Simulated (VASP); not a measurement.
# Ca2SnPt2 (P1) in VASP: a series of runs, part 2 of 2

VASP 6.6.1. The steps go on from the part before.

**3. Single point, PBE**

INCAR reads:

```
SYSTEM = Ca2SnPt2
PREC = Accurate
ENCUT = 520
EDIFF = 1E-7
ISMEAR = 0
SIGMA = 0.1
LREAL = .FALSE.
LASPH = .TRUE.
NELM = 100
ALGO = Fast
ISIF = 2
LWAVE = .FALSE.
LCHARG = .TRUE.
GGA = PE
LELF = .TRUE.
LVHAR = .TRUE.
NBANDS = 65
```

KPOINTS reads:

```
Automatic mesh
0
G
  3 3 2
  0 0 0
```

POSCAR reads:

```
Ca2SnPt2
1.0
    4.8098680000      2.9176940000     -0.0378290000
    4.8836900000     -3.0437100000      0.1380840000
    1.5932290000      0.2194860000     -7.9700350000
Pt Sn Ca
4 2 4
Direct
    0.2687121465      0.0116270800      1.0106550852
    0.9811798577      0.7449040814      0.4841512343
    0.7218024635      0.9901782880      0.0230303522
    1.0023514747      0.2745091589      0.5035874207
    0.1345093119      0.8725131655      0.7259735691
    0.8483079369      0.1524993773      0.2690235467
    0.4992226673      0.1758854350      0.6483888553
    0.7432592155      0.5332664061      0.8836661076
    0.5199170881      0.7542538978      0.3193741874
    0.1969001595      0.5009496181      0.1544150799
```

Potentials or basis: VASP PAW PBE potentials, release 64 (Pt, Sn_d, Ca_sv).

Run with:

```console
cat potpaw_PBE.64/Pt/POTCAR potpaw_PBE.64/Sn_d/POTCAR potpaw_PBE.64/Ca_sv/POTCAR > POTCAR
mpirun -np 1 vasp_std > vasp.out
```

Run time: 9.8 min. Hardware: 1 thread of Intel Xeon Platinum 8488C (Sapphire Rapids), shared host; peak memory 0.43 GiB.

The run converged. Its results:

| Item | Value |
| --- | --- |
| Free energy | -47.9368 eV |
| Pressure | 3.4 GPa |
| Largest force | 1.980 eV/Å |
| Band gap on the k mesh | none (metal or under the smearing width) |

Forces in eV/Å, atoms in the order of the input:
```
Pt  -1.609 -0.715  0.424
Pt  -0.504  0.489 -0.117
Pt   1.478  0.524  1.209
Pt   0.657 -0.311 -0.820
Sn   0.232  0.401 -1.821
Sn  -0.834 -0.076  1.363
Ca   0.355 -0.548 -0.250
Ca  -0.025  0.718  0.831
Ca   0.512 -0.674 -0.995
Ca  -0.262  0.192  0.175
```

Stress tensor (GPa, compression positive):
```
 5.57  2.08 -2.60
 2.08  0.33  0.50
-2.60  0.50  4.25
```

Levels at points of the mesh, in eV from the Fermi level:
| k point | band 52 | band 53 | band 54 | band 55 | band 56 | band 57 |
| --- | --- | --- | --- | --- | --- | --- |
| (0.00, 0.00, 0.00) | -0.42 | -0.30 | -0.18 | 0.00 | 0.58 | 0.68 |
| (0.00, 0.00, 0.50) | -0.51 | -0.30 | -0.07 | 0.16 | 0.55 | 0.70 |

Caveat: the k mesh is coarse (spacing up to 0.42 Å⁻¹), so the values aren't converged; forces of over 1 eV/Å show positions far from the minimum, so gaps and moduli don't describe the material at rest.

**4. Single point, PBE**

INCAR reads:

```
SYSTEM = Ca2SnPt2
  PREC = Accurate
  ENCUT = 520
  EDIFF = 1E-7
  ISMEAR = 0
  SIGMA = 0.1
  LREAL = .FALSE.
  LASPH = .TRUE.
  NELM = 100
  ALGO = Fast
  ISIF = 2
  LWAVE = .FALSE.
  LCHARG = .FALSE.
  GGA = PE
  NBANDS = 65
```

KPOINTS reads:

```
regular mesh
0
G
  3 3 2
  0 0 0
```

POSCAR reads:

```
Ca2SnPt2
1.0
    4.8098680000      2.9176940000     -0.0378290000
    4.8836900000     -3.0437100000      0.1380840000
    1.5932290000      0.2194860000     -7.9700350000
Pt Sn Ca
4 2 4
Direct
    0.2716364654      0.0124657627      1.0233686033
    0.9906740768      0.7432124945      0.4787617049
    0.7201545364      0.9879506278      0.0148466661
    1.0075163285      0.2718936166      0.5129164204
    0.1353046060      0.8703825541      0.7174336708
    0.8205977011      0.1675609190      0.2640435194
    0.5248302734      0.1529538585      0.6497455377
    0.7425072816      0.5266233458      0.8850528197
    0.4951493590      0.7759875930      0.3282755302
    0.1989666205      0.4982156926      0.1415915874
```

Potentials or basis: VASP PAW PBE potentials, release 64 (Pt, Sn_d, Ca_sv).

Run with:

```console
cat potpaw_PBE.64/Pt/POTCAR potpaw_PBE.64/Sn_d/POTCAR potpaw_PBE.64/Ca_sv/POTCAR > POTCAR
mpirun -np 1 vasp_std > vasp.out
```

OUTCAR:

```text
SYSTEM = Ca2SnPt2
   PREC = Accurate
   ENCUT = 520
   EDIFF = 1E-7
   ISMEAR = 0
   LREAL = .FALSE.
   LASPH = .TRUE.
   NELM = 100
   ISIF = 2
   GGA = PE

 ion  position               nearest neighbor table
   1  0.272  0.012  0.023-   3 2.45   6 2.76   9 2.89  10 2.90   8 3.02   5 3.04  10 3.17   3 3.18
                             7 3.27
   2  0.991  0.743  0.479-   5 2.54   4 2.65   6 2.71   7 2.87   9 2.95  10 3.03   4 3.14   9 3.17

   3  0.720  0.988  0.015-   1 2.45   6 2.64   8 2.92   5 2.94   9 2.99  10 3.12   1 3.18  10 3.19
                             8 3.19   7 3.24
   4  0.008  0.272  0.513-   5 2.57   2 2.65   6 2.69   7 3.07   7 3.07   2 3.14   9 3.23   8 3.32
                            10 3.32
   5  0.135  0.870  0.717-   2 2.54   4 2.57   3 2.94   1 3.04   7 3.19   7 3.21   9 3.38
   6  0.821  0.168  0.264-   3 2.64   4 2.69   2 2.71   1 2.76   9 3.20   7 3.27  10 3.39  10 3.42
                             9 3.43   8 3.47
   7  0.525  0.153  0.650-   2 2.87   4 3.07   4 3.07   5 3.19   5 3.21   3 3.24   1 3.27   6 3.27

   8  0.743  0.527  0.885-   3 2.92   1 3.02   3 3.19   4 3.32   6 3.47
   9  0.495  0.776  0.328-   1 2.89   2 2.95   3 2.99   2 3.17   6 3.20   4 3.23   5 3.38   6 3.43

  10  0.199  0.498  0.142-   1 2.90   2 3.03   3 3.12   1 3.17   3 3.19   4 3.32   6 3.39   6 3.42
[... 880 lines left out ...]
     65      10.0723      0.00000

------------------------ aborting loop because EDIFF is reached ----------------------------------------

  FORCE on cell =-STRESS in cart. coord.  units (eV):
  Direction    XX          YY          ZZ          XY          YZ          ZX
  --------------------------------------------------------------------------------------
  -------------------------------------------------------------------------------------
  Total        8.8182175      1.3426761      5.5660259      3.5756838      0.5323658     -2.7884254
  in kB       61.2895357      9.3320439     38.6857256     24.8521882      3.7001188    -19.3804813
  external PRESSURE =      36.4357684 kB  Pullay stress =       0.0000000 kB

 VOLUME and BASIS-vectors are now :
 -----------------------------------------------------------------------------
  energy-cutoff  :      520.00
  volume of cell :      230.52
      direct lattice vectors                 reciprocal lattice vectors
     4.809868000  2.917694000 -0.037829000     0.105103097  0.169805222  0.025686609
     4.883690000 -3.043710000  0.138084000     0.100841621 -0.166037043  0.015586003
     1.593229000  0.219486000 -7.970035000     0.001248259 -0.003682621 -0.125321849

 POSITION                                       TOTAL-FORCE (eV/Angst)
 -----------------------------------------------------------------------------------
      1.40465      0.75974     -0.19480        -2.399642     -1.210762      0.744553
      9.15741      0.73344     -3.75060        -1.074163      0.173091      0.458026
      8.31235     -0.90259     -0.00915         2.046469      1.059182      1.184862
      2.18119     -0.69306     -4.05070         0.425154     -0.729804      0.428968
      6.04451     -2.09695     -5.60290         0.438300      0.975917     -2.756085
      5.18596      1.94220     -2.11234         0.022538      0.330012      0.275589
      4.30654      1.20836     -5.17723         0.181425     -1.009772     -0.274478
      7.55332      0.75778     -7.00927        -0.020113      0.762668      0.861792
      6.69430     -0.84513     -2.52795         0.506992     -0.158281     -0.715432
      3.61572     -0.90482     -1.06722        -0.126959     -0.192251     -0.207795
 -----------------------------------------------------------------------------------
    total drift:                               -0.000457     -0.000347     -0.000425

  FREE ENERGIE OF THE ION-ELECTRON SYSTEM (eV)
  ---------------------------------------------------
  free  energy   TOTEN  =       -47.7218634797 eV

  energy  without entropy=      -47.6948300154  energy(sigma->0) =      -47.70834675
```

stdout:

```text
[... 26 lines left out ...]
```

Run time: 9.2 min. Hardware: 1 thread of Intel Xeon Platinum 8488C (Sapphire Rapids), shared host; peak memory 0.43 GiB.

Results:

```
Free energy            : -47.7219 eV
Pressure               : 3.6 GPa
Largest force          : 2.956 eV/Å
Band gap on the k mesh : none (metal or under the smearing width)
```

Forces in eV/Å, atoms in the order of the input:
```
Pt  -2.400 -1.211  0.745
Pt  -1.074  0.173  0.458
Pt   2.046  1.059  1.185
Pt   0.425 -0.730  0.429
Sn   0.438  0.976 -2.756
Sn   0.023  0.330  0.276
Ca   0.181 -1.010 -0.274
Ca  -0.020  0.763  0.862
Ca   0.507 -0.158 -0.715
Ca  -0.127 -0.192 -0.208
```

Caveat: the k mesh is coarse (spacing up to 0.42 Å⁻¹), so the values aren't converged; forces of over 1 eV/Å show positions far from the minimum, so gaps and moduli don't describe the material at rest. Spin-orbit coupling is left out, which matters for the levels of Pt.
